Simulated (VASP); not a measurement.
# A VASP study of CdCu (PBE + D3(BJ)): structure first, properties next, part 3 of 4

What structure does CdCu take at this level, and what are its properties? The cell is invented: it takes the structure of a Materials Project entry for CdAg (space group 166 there), with some of its atoms replaced by other elements, volume scaled by an estimate. It may not be a known or stable phase.

VASP 6.6.1, plane waves and PAW; the level of theory is named at each step.

Still holding for the runs below: This run has no spin polarisation. Its electron count is odd, so without a moment it is a metal by construction.

So far. Step 3 (Second relaxation): It ends with forces that vanish by symmetry and a pressure of 0.06 GPa. The volume moved by under 0.01 %, so the volume is settled. Step 4 (Single point with fields (PBE + D3(BJ))): In this run the pressure is -0.05 GPa, small enough to go on; single stress components reach 0.06 GPa. The relaxed cell has a = 2.873, c = 13.210 Å (conventional setting).

## (5) Band structure (PBE + D3(BJ))

Level of this step: PBE with D3(BJ); plane waves and PAW (Cd, Cu); invented cell (VASP).

Levels along the symmetry lines show where the bands peak and cross; KPOINTS_OPT computes them in the converged potential.

INCAR reads:

```
SYSTEM = CdCu
PREC = Accurate
ENCUT = 400
EDIFF = 1E-06
NELM = 100
ISMEAR = 0
SIGMA = 0.05
LREAL = .FALSE.
ALGO = Normal
GGA = PE
IVDW = 12
LORBIT = 11
LWAVE = .FALSE.
LCHARG = .FALSE.
```

POSCAR reads:

```
CdCu
1.0
    1.4363146945      0.8292570932      4.4033760212
   -1.4363146945      0.8292570932      4.4033760212
    0.0000000000     -1.6585141864      4.4033760212
Cd Cu
1 1
Direct
    0.5000000000      0.5000000000      0.5000000000
    0.0000000000      0.0000000000      0.0000000000
```

KPOINTS reads:

```
Automatic mesh
0
Gamma
9 9 9
0 0 0
```

KPOINTS_OPT reads:

```
Line mode
16
Line-mode
Reciprocal
  0.00000000   0.00000000   0.00000000 GAMMA
  0.50000000   0.00000000   0.00000000 L

  0.50000000   0.00000000   0.00000000 L
  0.50000000   0.19031037  -0.19031037 B1

  0.80968963   0.50000000   0.19031037 B
  0.50000000   0.50000000   0.50000000 Z

  0.50000000   0.50000000   0.50000000 Z
  0.00000000   0.00000000   0.00000000 GAMMA

  0.00000000   0.00000000   0.00000000 GAMMA
  0.34515518   0.00000000  -0.34515518 X

  0.65484482   0.34515518   0.00000000 Q
  0.50000000   0.50000000   0.00000000 F

  0.50000000   0.50000000   0.00000000 F
  0.65484482   0.65484482   0.19031037 P1

  0.65484482   0.65484482   0.19031037 P1
  0.50000000   0.50000000   0.50000000 Z

  0.50000000   0.00000000   0.00000000 L
  0.80968963   0.34515518   0.34515518 P
```

Potentials, in the order of the species: Cd and Cu (PBE family, release 64).

Run with:

```bash
$ mpirun -np 1 vasp_std
```

The program printed:

```text
[... set-up lines as in an earlier step ...]
 entering main loop
       N       E                     dE             d eps       ncg     rms          rms(c)
[... 14 cycles as in an earlier step ...]
   1 F= -.52079346E+01 E0= -.52077813E+01  d E =-.306729E-03
 Start KPOINTS_OPT (optional k-point list driver)
k-point batch [1-85\144]
       N       E                     dE             ncg
DAV:   1     0.978608699712E+04   -0.35051E+05     2662
DAV:   2    -0.125728941525E+04   -0.11043E+05     2564
DAV:   3    -0.156301787558E+04   -0.30573E+03     3166
DAV:   4    -0.156515037182E+04   -0.21325E+01     3089
DAV:   5    -0.156518950820E+04   -0.39136E-01     3657
DAV:   6    -0.156519021414E+04   -0.70594E-03     3139
DAV:   7    -0.156519024764E+04   -0.33495E-04     2963
DAV:   8    -0.156519024880E+04   -0.11664E-05     2276
DAV:   9    -0.156519024901E+04   -0.20751E-06     2353
k-point batch [86-144\144]
       N       E                     dE             ncg
DAV:   1     0.197819459685E+05   -0.39989E+05     1826
DAV:   2     0.121194960368E+05   -0.76624E+04     1805
DAV:   3     0.119188624024E+05   -0.20063E+03     2197
DAV:   4     0.119175503700E+05   -0.13120E+01     2001
DAV:   5     0.119175254313E+05   -0.24939E-01     2523
DAV:   6     0.119175249324E+05   -0.49888E-03     2036
DAV:   7     0.119175249085E+05   -0.23913E-04     1983
DAV:   8     0.119175249078E+05   -0.74336E-06     1473
```

It took 75 s on 1 MPI rank of Intel Xeon Platinum 8488C (Sapphire Rapids), shared host; peak memory 0.21 GiB.

Parts of OUTCAR (step 5):

```text
   NELECT =      23.0000    total number of electrons

 E-fermi :   5.2067

 Edisp (eV)   -1.03319

[... 20 parts as in an earlier step ...]

[... 2 further parts left out ...]
```

Spin-orbit coupling is off here; it would split degenerate levels.

The electronic bands at the labelled points (eV, zero at the Fermi level; # counts the bands kept in this run):

```tsv
point	#7	#8	#9	#10	#11
Γ	-2.88	-2.52	-2.52	-1.67	1.85
0.47 of the way	-2.99	-2.64	-2.58	0.27	3.21
L	-2.79	-2.16	-1.63	-0.86	3.97
0.53 of the way	-3.03	-2.75	-0.52	-0.35	4.69
B1	-3.06	-2.70	0.78	1.30	1.63
jump to B	-3.06	-2.70	0.78	1.30	1.63
0.53 of the way	-3.02	-2.64	-2.51	-2.48	8.23
Z	-2.94	-2.94	-2.60	-2.60	10.20
0.47 of the way	-2.91	-2.91	-2.57	-2.57	5.47
Γ	-2.88	-2.52	-2.52	-1.67	1.85
0.47 of the way	-3.11	-2.68	-2.41	1.62	2.82
X	-3.05	-2.76	0.74	1.12	1.57
jump to Q	-3.05	-2.76	0.74	1.12	1.57
0.47 of the way	-2.75	-2.66	-1.15	0.93	1.04
F	-2.61	-2.41	-2.16	-0.03	0.76
0.53 of the way	-2.63	-2.16	-2.05	-0.41	0.80
P1	-2.66	-2.17	-1.57	-1.04	0.86
0.47 of the way	-2.98	-2.65	-2.56	-2.49	6.83
Z	-2.94	-2.94	-2.60	-2.60	10.20
jump to L	-2.79	-2.16	-1.63	-0.86	3.97
0.53 of the way	-2.74	-2.17	-1.45	-0.98	1.83
P	-2.66	-2.17	-1.57	-1.04	0.86
```

Of the projections kept (Cd, Cu), the largest for each band there, as a share of the weight inside these atoms' spheres; weight between the spheres isn't counted:

```tsv
point	#7	#8	#9	#10	#11
Γ	Cu 0.99	Cu 0.99	Cu 0.99	Cd 0.55	Cu 0.59
L	Cu 0.99	Cu 1.00	Cd 0.70	Cu 0.82	Cu 0.62
B1	Cu 0.96	Cu 0.96	Cd 0.67	Cu 0.60	Cd 0.59
B	Cu 0.96	Cu 0.96	Cd 0.67	Cu 0.60	Cd 0.59
Z	Cu 1.00	Cu 1.00	Cu 1.00	Cu 1.00	Cu 0.53
Γ	Cu 0.99	Cu 0.99	Cu 0.99	Cd 0.55	Cu 0.59
```

The electronic bands as a text plot (rows in eV, shown from -8.0 to 8.0 only; labels by their first letter):

```
    7.7 |
    7.0 |                  *                             *
    6.3 |                         *
    5.7 |
    5.0 |                 *
    4.3 |         ****   *         *                    *
    3.7 |    **  *                         **
    3.0 |   *   *       *                 ** *                *
    2.3 | **   *      *             *   ***     *      *
    1.7 |*     *       *             ***      **               *
    1.0 |     *       **                 *     ********         *
    0.3 |    *  *       *               *     *   **
   -0.3 |   *       **                          *   *
   -1.0 | **     ****   *             **         *   *        ***
   -1.7 |*       **      **         **      **    *  **       **
   -2.3 |***********    ********************     ****************
   -3.0 |****************************************** *************
   -3.7 |************* ****     *   ********** *********     ****
   -4.3 |        ***     * *       *        *         * *     **
   -5.0 |       *         * *     *                    * *
   -5.7 |      *           * *             *            * *
   -6.3 |                   * ** *                       * *
   -7.0 |     *              *  *         *               * **
   -7.7 |    *                ***        *                 ***
         Γ       L    B|B       Z    Γ        X|Q   FP      Z|L P
```

There is no gap at this level.

## (6) Density of states (PBE + D3(BJ))

A density of states needs more k-points than a total energy, and tetrahedra (ISMEAR = -5) or a smearing that fits the mesh; LORBIT projects the states on the PAW spheres. The mesh is finer than in the run before.

INCAR, as its differences from that of step 5:

```diff
@@ -5,3 +5,3 @@
 NELM = 100
-ISMEAR = 0
+ISMEAR = -5
 SIGMA = 0.05
@@ -14 +14,2 @@
 LCHARG = .FALSE.
+NEDOS = 2001
```

POSCAR is that of step 5.

KPOINTS reads:

```
Automatic mesh
0
Gamma
13 13 13
0 0 0
```

Run with:

```bash
$ mpirun -np 1 vasp_std
```

The program printed:

```text
[... set-up lines as in an earlier step ...]
 entering main loop
       N       E                     dE             d eps       ncg     rms          rms(c)
DAV:   1     0.135912167809E+03    0.13591E+03   -0.10366E+04  7193   0.175E+03
DAV:   2    -0.102284086424E+01   -0.13694E+03   -0.13286E+03  6972   0.343E+02
DAV:   3    -0.488389481719E+01   -0.38611E+01   -0.38495E+01  8666   0.750E+01
DAV:   4    -0.490939448514E+01   -0.25500E-01   -0.25498E-01  7910   0.537E+00
DAV:   5    -0.490981969460E+01   -0.42521E-03   -0.42531E-03  9983   0.714E-01    0.957E+00
DAV:   6    -0.482482425149E+01    0.84995E-01   -0.12978E+01  7005   0.777E+01    0.545E+00
DAV:   7    -0.415841576831E+01    0.66641E+00   -0.31626E+00  8064   0.493E+01    0.380E+00
DAV:   8    -0.415948444461E+01   -0.10687E-02   -0.12850E-01 10449   0.456E+00    0.186E+00
DAV:   9    -0.415005292006E+01    0.94315E-02   -0.11616E-01  8180   0.766E+00    0.347E-01
DAV:  10    -0.414793557133E+01    0.21173E-02   -0.18655E-02  8309   0.319E+00    0.104E-01
DAV:  11    -0.414783876364E+01    0.96808E-04   -0.14605E-03  8862   0.860E-01    0.477E-02
DAV:  12    -0.414783291333E+01    0.58503E-05   -0.25492E-05 10150   0.707E-02    0.261E-02
DAV:  13    -0.414781984913E+01    0.13064E-04   -0.19545E-05  8460   0.949E-02    0.224E-03
DAV:  14    -0.414781929410E+01    0.55503E-06   -0.38309E-07  4312   0.109E-02
   1 F= -.51810082E+01 E0= -.51810082E+01  d E =0.000000E+00
 -----------------------------------------------------------------------------
|                                                                             |
|           W    W    AA    RRRRR   N    N  II  N    N   GGGG   !!!           |
|           W    W   A  A   R    R  NN   N  II  NN   N  G    G  !!!           |
|           W    W  A    A  R    R  N N  N  II  N N  N  G       !!!           |
|           W WW W  AAAAAA  RRRRR   N  N N  II  N  N N  G  GGG   !            |
|           WW  WW  A    A  R   R   N   NN  II  N   NN  G    G                |
|           W    W  A    A  R    R  N    N  II  N    N   GGGG   !!!           |
|                                                                             |
|     Tetrahedron method does not include variations of the Fermi             |
|     occupations, so forces and stress will be inaccurate. We suggest        |
|     using a different smearing scheme ISMEAR = 1 or 2 for metals in         |
|     relaxations.                                                            |
|                                                                             |
 -----------------------------------------------------------------------------
```

It took 2.2 min on 1 MPI rank; peak memory 0.24 GiB.

From OUTCAR (step 6):

```text
   k-points           NKPTS =    231   k-points in BZ     NKDIM =    231   number of bands    NBANDS=     15

   NELECT =      23.0000    total number of electrons

 E-fermi :   5.1071

 k-point     1 :       0.0000    0.0000    0.0000
  band No.  band energies     occupation
    ...
      8       2.3308      2.00000
      9       2.3308      2.00000
     10       2.6797      2.00000
     11       2.6797      2.00000
     12       3.5319      2.00000
     13       7.0568      0.00000
     14      20.2135      0.00000
     15      20.8552      0.00000

 Edisp (eV)   -1.03319

  Total       0.01725     0.01725    -0.06985     0.00000     0.00000     0.00000
  in kB       0.87817     0.87817    -3.55622     0.00000     0.00000     0.00000
  external pressure =       -0.60 kB  Pullay stress =        0.00 kB

 POSITION                                       TOTAL-FORCE (eV/Angst)
 -----------------------------------------------------------------------------------
      0.00000      0.00000      6.60506        -0.000000      0.000000      0.000000
      0.00000      0.00000      0.00000         0.000000     -0.000000      0.000000
 -----------------------------------------------------------------------------------
    total drift:                               -0.000000     -0.000000     -0.000000

  FREE ENERGIE OF THE ION-ELECTRON SYSTEM (eV)
  ---------------------------------------------------
  free  energy   TOTEN  =        -5.1810081588 eV

  energy  without entropy=       -5.1810081588  energy(sigma->0) =       -5.18100816

[... 6 parts as in an earlier step ...]

[... 10 further parts left out ...]
```

With tetrahedra the forces and stress of a metal are not exact derivatives of the energy.

Numbers from this step:

| Item | Value |
| --- | --- |
| irreducible k-points | 231 |
| free energy (TOTEN) | -5.181 eV |
| Fermi energy | 5.107 eV |
| pressure | -0.06000 GPa |
| DOS at the Fermi level, one point of the energy grid | 0.5781 states/eV/cell |

The density of states has structure finer than the step of the table below, so its rows give means over 0.5 eV, whole bins alone (the curve runs from -11.7 to 4.66 eV). Peaks (eV: height): total -9.53: 8.94, -9.21: 7.95, -8.87: 14.1, -8.75: 8.87, -3.07: 10.0, -2.87: 9.70, -2.59: 11.3; Cu d -3.35: 4.18, -3.07: 8.64, -2.87: 8.59, -2.59: 10.5; Cd d -9.53: 8.11, -9.21: 7.18, -8.87: 13.1, -8.75: 8.13.

States under -11.7 eV and over 4.7 eV are left out. Table of density of states by energy, zero at the Fermi level; means over each step; values in states/eV/cell:

```tsv
energy (eV)	total	Cu d	Cd d
-11.0	0	0	0
-10.5	0.402	0.00146	0.352
-10.0	3.73	0.0151	3.26
-9.5	4.89	0.0222	4.38
-9.0	7.56	0.0454	6.89
-8.5	3.30	0.0122	2.98
-8.0	0.381	0.00160	0.185
-7.5	0.288	0.00375	0.0332
-7.0	0.288	0.00743	0.0270
-6.5	0.302	0.0124	0.0248
-6.0	0.341	0.0217	0.0263
-5.5	0.393	0.0386	0.0296
-5.0	0.474	0.0750	0.0337
-4.5	0.670	0.183	0.0403
-4.0	1.10	0.506	0.0542
-3.5	3.45	2.62	0.0728
-3.0	7.10	6.16	0.0913
-2.5	6.59	6.03	0.0820
-2.0	1.90	1.55	0.0276
-1.5	0.960	0.510	0.0326
-1.0	0.611	0.228	0.0270
-0.5	0.599	0.166	0.0291
0.0	0.595	0.124	0.0302
0.5	0.493	0.0846	0.0268
1.0	0.499	0.0792	0.0306
1.5	0.612	0.0955	0.0412
2.0	0.611	0.0856	0.0419
2.5	0.576	0.0734	0.0416
3.0	0.537	0.0626	0.0381
3.5	0.625	0.0660	0.0431
4.0	0.636	0.0620	0.0436
```

The finer mesh and the other smearing move the Fermi level by -0.10 eV from the 9×9×9 run, one measure of the sampling error in the zero of the bands above.

(Continued in part 4 of 4.)

[Lines on the potential files, build, host, timing and source positions are cut from VASP's logs without a mark.]

[Logs are printed without paths, hosts, clocks, repeated set-up lines and the standing remarks that a program may print on its own settings, such as how far it seeks lower states.]

[Hosts, paths, dates, database ids (printed as entryN), source tags and the programs' standing remarks are cut or masked in the printed files.]

[A measured line is paired with the nearest computed mode of its activity, which favours agreement.]

[In band tables of VASP the shares of atoms and orbitals are scaled to a sum of 1 inside the atoms' spheres.]
